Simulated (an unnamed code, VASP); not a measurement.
# NbTlSe3: VASP beside the unnamed code

Aim: how closely do two programs agree when they are given the same cell, functional and k mesh? The cell is generated by rule, not measured, and may not be a known phase. The cell is taken from a series of runs on this material, whose earlier steps may have relaxed, scaled, displaced or heated it; both programs get it as it stands.

Calculated with the unnamed code; plane waves, with VASP 6.6.1 beside it; PBEsol.

The structure was built from a prototype and need not be the compound's stable phase.

### 1. The starting structure

Symmetry: I4/mmm, No. 139, tetragonal system. Conventional cell: a = 7.124 Å, b = 7.124 Å, c = 10.074 Å, α = 90.00°, β = 90.00°, γ = 90.00°. Nearest to Tl lie 12 Se at 3.56 Å. Nb has 6 Se at 2.48 to 2.54 Å nearest. Nearest to Nb lie 6 Se at 2.50 to 2.56 Å. Nearest to Se lie 2 Nb at 2.50 to 2.54 Å. Nearest to Se lie 2 Nb at 2.48 to 2.56 Å. Farther neighbours and most contacts between anions are not listed.

As a file:

```xyz
10
Lattice="5.0371 5.0371 0.0000 5.0371 0.0000 5.0371 5.0371 0.0000 -5.0371" Properties=species:S:1:pos:R:3 pbc="T T T"
Tl    0.0000    0.0000    0.0000
Tl    5.0371    0.0000    0.0000
Nb    7.5556    2.5185   -2.5185
Nb    7.5556    2.5185    2.5185
Se    7.5556    2.5185    5.0171
Se    7.5556    2.5185    0.0200
Se    7.5556    0.0400   -2.5185
Se    7.5556    4.9971   -2.5185
Se   10.0542    2.5185    2.5185
Se    5.0571    2.5185    2.5185
```

### 2. VASP: relaxation of cell and atoms, PBEsol

The relaxed volume is the usual yardstick between codes: in a stiff, nearly cubic crystal its relative difference is about their pressure difference at one cell divided by the bulk modulus.

Lines of VASP's logs that name or quote its potential files are left out.

Input file INCAR:

```
SYSTEM = NbTlSe3
PREC = Accurate
ENCUT = 500
EDIFF = 1E-07
NELM = 120
ISMEAR = 1
SIGMA = 0.2
LREAL = .FALSE.
ALGO = Normal
GGA = PS
NBANDS = 54
LASPH = .TRUE.
LORBIT = 11
LWAVE = .FALSE.
LCHARG = .FALSE.
ISIF = 3
IBRION = 2
NSW = 80
EDIFFG = -0.005
GGA_COMPAT = .FALSE.
NELMIN = 4
KPAR = 2
```

Input file POSCAR:

```
NbTlSe3
1.0
    5.0370890000      5.0370890000      0.0000000000
    5.0370890000      0.0000000000      5.0370890000
    5.0370890000      0.0000000000     -5.0370890000
Tl Nb Se
2 2 6
Direct
    0.0000000000      0.0000000000      0.0000000000
    0.0000000000      0.5000000000      0.5000000000
    0.5000000000      0.2500000000      0.7500000000
    0.5000000000      0.7500000000      0.2500000000
    0.5000000000      0.9980147264      0.0019852736
    0.5000000000      0.5019852736      0.4980147264
    0.0079410945      0.4960294528      0.9960294528
    0.9920589055      0.0039705472      0.5039705472
    0.5000000000      0.9980147264      0.4980147264
    0.5000000000      0.5019852736      0.0019852736
```

Input file KPOINTS:

```
Automatic mesh
0
Gamma
8 8 8
0 0 0
```

The projector-augmented-wave data sets are Tl_d, Nb_sv and Se (PBE family, release 64).

Launch:

```console
$ mpirun -np 2 vasp_std
```

Numbers of over 12 decimals in the logs are rounded to 6 here.

Output:

```text
[banner, memory and clock lines left out]
running    2 mpi-ranks, on    1 nodes
 distrk:  each k-point on    1 cores,    2 groups
 distr:  one band on    1 cores,    1 groups

 POSCAR found type information on POSCAR TlNbSe
 POSCAR found :  3 types and      10 ions
|                                                                             |
|               ----> ADVICE to this user running VASP <----                  |
|                                                                             |
|     You enforced a specific xc type in the INCAR file but a different       |
|     [... a line on the potential file left out ...]
|     I HOPE YOU KNOW WHAT YOU ARE DOING!                                     |
|                                                                             |

 LDA part: xc-table for (Slater+PW92), standard interpolation
 POSCAR, INCAR and KPOINTS ok, starting setup
 FFT: planning ... GRIDC
 FFT: planning ... GRID_SOFT
 FFT: planning ... GRID
 WAVECAR not read
 entering main loop
       N       E                     dE             d eps       ncg     rms          rms(c)
DAV:   1     0.690227497251E+03    0.69023E+03   -0.42198E+04  6396   0.144E+03
DAV:   2     0.379086032641E+01   -0.68644E+03   -0.66638E+03  8232   0.416E+02
DAV:   3    -0.545749223113E+02   -0.58366E+02   -0.57536E+02  8636   0.108E+02
DAV:   4    -0.591274649541E+02   -0.45525E+01   -0.45295E+01 10682   0.287E+01
DAV:   5    -0.592880791976E+02   -0.16061E+00   -0.16047E+00  9774   0.367E+00    0.139E+01
DAV:   6    -0.562695123520E+02    0.30186E+01   -0.39939E+01  8986   0.199E+01    0.860E+00
DAV:   7    -0.547537638691E+02    0.15157E+01   -0.85101E+00  8966   0.129E+01    0.470E+00
DAV:   8    -0.546033669591E+02    0.15040E+00   -0.11054E+00  9048   0.479E+00    0.115E+00
DAV:   9    -0.545900853991E+02    0.13282E-01   -0.13317E-01  9346   0.155E+00    0.523E-01
DAV:  10    -0.545926543428E+02   -0.25689E-02   -0.22722E-02  8828   0.669E-01    0.278E-01
DAV:  11    -0.545914239755E+02    0.12304E-02   -0.45800E-03  9688   0.337E-01    0.105E-01
DAV:  12    -0.545914257788E+02   -0.18033E-05   -0.17484E-03  9114   0.187E-01    0.817E-02
DAV:  13    -0.545913483234E+02    0.77455E-04   -0.53027E-04  9008   0.988E-02    0.145E-02
DAV:  14    -0.545913482694E+02    0.53979E-07   -0.32323E-05  8890   0.280E-02    0.729E-03
DAV:  15    -0.545913480387E+02    0.23073E-06   -0.62619E-06  8642   0.116E-02    0.313E-03
DAV:  16    -0.545913481555E+02   -0.11684E-06   -0.45596E-07  8290   0.260E-03    0.154E-03
DAV:  17    -0.545913481487E+02    0.67539E-08   -0.76944E-08  4540   0.123E-03
   1 F= -.54591348E+02 E0= -.54593943E+02  d E =-.545913E+02
[...]
2 F= -.54591380E+02 E0= -.54594042E+02  d E =-.316350E-04
[...]
3 F= -.54591386E+02 E0= -.54594094E+02  d E =-.380102E-04
[...]
4 F= -.54591402E+02 E0= -.54594214E+02  d E =-.154965E-04
[...]
5 F= -.54591408E+02 E0= -.54594344E+02  d E =-.217478E-04
 curvature:  -1.71 expect dE=-0.436E-04 dE for cont linesearch -0.361E-08
 trial: gam= 1.43458 g(F)=  0.489E-05 g(S)=  0.206E-04 ort =-0.228E-06 (trialstep = 0.460E+00)
 search vector abs. value=  0.758E-04
 bond charge predicted
       N       E                     dE             d eps       ncg     rms          rms(c)
DAV:   1    -0.545914297757E+02   -0.21952E-04   -0.10406E-03  7054   0.150E-01    0.253E-02
DAV:   2    -0.545914229721E+02    0.68037E-05   -0.86765E-05  8254   0.468E-02    0.120E-02
DAV:   3    -0.545914196755E+02    0.32965E-05   -0.11763E-05  8688   0.141E-02    0.732E-03
DAV:   4    -0.545914183103E+02    0.13652E-05   -0.47237E-06  9814   0.114E-02    0.365E-03
DAV:   5    -0.545914180766E+02    0.23370E-06   -0.59658E-07  8712   0.283E-03    0.205E-03
DAV:   6    -0.545914179293E+02    0.14732E-06   -0.88990E-08  4716   0.176E-03    0.131E-03
DAV:   7    -0.545914177108E+02    0.21853E-06   -0.81945E-08  4436   0.162E-03    0.348E-04
DAV:   8    -0.545914176756E+02    0.35182E-07   -0.31780E-08  3676   0.999E-04
   6 F= -.54591418E+02 E0= -.54594427E+02  d E =-.976884E-05
 trial-energy change:   -0.000010  1 .order   -0.000010   -0.000012   -0.000008
 step:   1.3450(harm=  1.3450)  dis= 0.00138  next Energy=   -54.591425 (dE=-0.169E-04)
 reached required accuracy - stopping structural energy minimisation
```

Parts of OUTCAR (step 2):

```text
ion  position               nearest neighbor table
   1  0.000  0.000  0.000-
   2  0.000  0.500  0.500-
   3  0.500  0.250  0.750-   7 2.48   8 2.48   5 2.54   6 2.54   9 2.54  10 2.54
   4  0.500  0.750  0.250-   5 2.50   6 2.50   9 2.50  10 2.50   7 2.56   8 2.56
   5  0.500  0.998  0.002-   4 2.50   3 2.54
   6  0.500  0.502  0.498-   4 2.50   3 2.54
   7  0.008  0.496  0.996-   3 2.48   4 2.56
   8  0.992  0.004  0.504-   3 2.48   4 2.56
   9  0.500  0.998  0.498-   4 2.50   3 2.54
  10  0.500  0.502  0.002-   4 2.50   3 2.54

  LATTYP: Found a face centered cubic cell.
 ALAT       =    10.0741780000

 Subroutine GETGRP returns: Found 16 space group operations
 (whereof  8 operations were pure point group operations)

The static configuration has the point symmetry D_2d.
 The point group associated with its full space group is D_4h.

 Found     59 irreducible k-points:

   k-points           NKPTS =     59   k-points in BZ     NKDIM =     59   number of bands    NBANDS=     54

   dimension x,y,z NGX =    54 NGY =   54 NGZ =   54
   dimension x,y,z NGXF=   108 NGYF=  108 NGZF=  108

   ENCUT  =  500.0 eV  36.75 Ry    6.06 a.u.  12.99 12.99 12.99*2*pi/ulx,y,z

   NELECT =      88.0000    total number of electrons

 k-points in reciprocal lattice and weights: Automatic mesh
   0.00000000  0.00000000  0.00000000       0.002
   0.12500000  0.00000000  0.00000000       0.004
   0.12500000  0.12500000  0.12500000       0.008
   0.25000000  0.00000000  0.00000000       0.004
   0.25000000  0.25000000  0.25000000       0.008
   0.37500000  0.00000000  0.00000000       0.004
   0.37500000  0.37500000  0.37500000       0.008
   0.50000000  0.00000000  0.00000000       0.002
   0.50000000  0.50000000  0.50000000       0.004
[...]
-0.25000000  0.25000000  0.25000000       0.008
   0.25000000  0.50000000  0.50000000       0.004

 average (electrostatic) potential at core
       1 -84.1834       2 -84.1834       3 -84.8888       4 -84.8894       5 -53.2812
       6 -53.2812       7 -53.2832       8 -53.2832       9 -53.2812      10 -53.2812

 E-fermi :   4.6270

 k-point     1 :       0.0000    0.0000    0.0000
  band No.  band energies     occupation
    ...
     40       3.7719      2.00000
     41       3.7939      2.00000
     42       4.0004      2.00009
     43       4.0012      2.00009
     44       4.0012      2.00009
     45       4.8787     -0.07058
     46       4.8945     -0.06755
     47       4.8945     -0.06755
     48       5.7624     -0.00000
     49       5.7723     -0.00000
    ...

 k-point     2 :       0.1250    0.0000    0.0000
  band No.  band energies     occupation
    ...
     40       3.7977      2.00000
     41       3.8084      2.00000
     42       3.8084      2.00000
     43       4.4809      1.94004
     44       4.4809      1.94004
     45       4.7187      0.30681
     46       4.7187      0.30681
     47       4.8799     -0.07045
     48       5.7753     -0.00000
     49       5.9196     -0.00000
    ...

 k-point     3 :       0.1250    0.1250    0.1250
  band No.  band energies     occupation
    ...
     41       3.8071      2.00000
     42       3.8072      2.00000
     43       4.4901      1.90859
     44       4.5743      1.42903
     45       4.6298      0.97600
     46       4.7150      0.32905
     47       4.8958     -0.06720
     48       5.7678     -0.00000
     49       5.9156     -0.00000
     50       5.9212     -0.00000
    ...

  Total        0.0295538      0.0066577      0.0295538      0.0000000      0.0000000      0.0000000
  in kB        0.1852420      0.0417300      0.1852420      0.0000000      0.0000000      0.0000000
  external PRESSURE =       0.1374046 kB  Pullay stress =       0.0000000 kB

  energy-cutoff  :      500.00
  volume of cell :      255.61
      direct lattice vectors                 reciprocal lattice vectors
     5.035772389  5.039910994 -0.000000000     0.000000000  0.198416202 -0.000000000
     5.035772389  0.000000000  5.035772389     0.099289635 -0.099208101  0.099289635
     5.035772389 -0.000000000 -5.035772389     0.099289635 -0.099208101 -0.099289635

 POSITION                                       TOTAL-FORCE (eV/Angst)
 -----------------------------------------------------------------------------------
      5.03577      0.00000      5.03577         0.000000     -0.000000      0.000000
      5.03577      0.00000      0.00000         0.000000     -0.000000      0.000000
      7.55366      2.51996     -2.51789        -0.000000     -0.000000      0.000000
      7.55366      2.51996      2.51789        -0.000000     -0.000000      0.000000
      7.55366      2.51996      5.01457         0.000000     -0.000000     -0.004374
      7.55366      2.51996      0.02121         0.000000      0.000000      0.004374
      7.55366      0.04292     -2.51789         0.000000     -0.000692      0.000000
      7.55366      4.99699     -2.51789        -0.000000      0.000692      0.000000
     10.05034      2.51996      2.51789        -0.004374      0.000000      0.000000
      5.05698      2.51996      2.51789         0.004374     -0.000000      0.000000
 -----------------------------------------------------------------------------------
    total drift:                                0.000000      0.000000      0.000000

  FREE ENERGIE OF THE ION-ELECTRON SYSTEM (eV)
  ---------------------------------------------------
  free  energy   TOTEN  =       -54.5914176756 eV

  energy  without entropy=      -54.6004453634  energy(sigma->0) =      -54.59442690

 reached required accuracy - stopping structural energy minimisation

 total charge
# of ion       s       p       d       tot
------------------------------------------
    1        1.277   0.139   9.665  11.082
    2        1.277   0.139   9.665  11.082
    3        2.167   6.032   2.349  10.548
    4        2.167   6.032   2.349  10.548
    5        1.464   2.365   0.032   3.861
    6        1.464   2.365   0.032   3.861
    7        1.464   2.365   0.032   3.861
    8        1.464   2.365   0.032   3.861
    9        1.464   2.365   0.032   3.861
   10        1.464   2.365   0.032   3.861
--------------------------------------------------
tot         15.675  26.533  24.220  66.427

[... 3 further parts left out ...]
```

The run keeps the 16 symmetry operations of its start, so it cannot find a distortion of lower symmetry.

(Continued in part 2 of 2.)

[Lines on the potential files, build, host, timing and source positions are cut from VASP's logs without a mark.]

[Logs are printed without paths, hosts, clocks, repeated set-up lines and the standing remarks that a program may print on its own settings, such as how far it seeks lower states.]

[Hosts, paths, dates, database ids (printed as entryN), source tags and the programs' standing remarks are cut or masked in the printed files.]

[VASP runs that did not converge can be left out without a line of their own.]
